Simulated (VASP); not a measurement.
Input:

```xyz
2
Lattice="2.8760 0.0000 0.0000 -1.4380 2.4907 0.0000 0.0000 0.0000 2.9080" Properties=species:S:1:pos:R:3 pbc="T T T"
W      0.0000     0.0000     1.4540
N      1.4380     0.8302     0.0000
```

These are r2SCAN meta-GGA, VASP's PBE PAW potentials (set 64) (plane waves; VASP) values and carry that method's errors. Run with 520 eV cut-off, 13×13×11 Γ-centred mesh, first-order Methfessel-Paxton smearing of 0.10 eV, potentials W_sv N.

### Question
The ions, cell shape and volume are relaxed. Predict the relaxed structure.

### Answer

```xyz
2
Lattice="2.8575 0.0000 0.0000 -1.4287 2.4747 0.0000 0.0000 0.0000 2.8985" Properties=species:S:1:pos:R:3 pbc="T T T"
W     -1.4287     2.4747     1.4493
N      1.4288     0.8249     0.0000
```
Space group P-6m2 (187), at a tolerance of 0.03 Å.

### Question
How do energy and volume change from the first to the last step?

### Answer
The energy (σ→0) changes by -3.3 meV/atom and the volume by -1.6 %, in 5 ionic steps.

The structure comes from a computed database's WN entry (P-6m2); how it stands against other phases isn't given here. This run relaxes it. Symmetry was kept, so distortions that lower it aren't found. The electron count is odd and the run is not spin-polarised, which forces a metal.
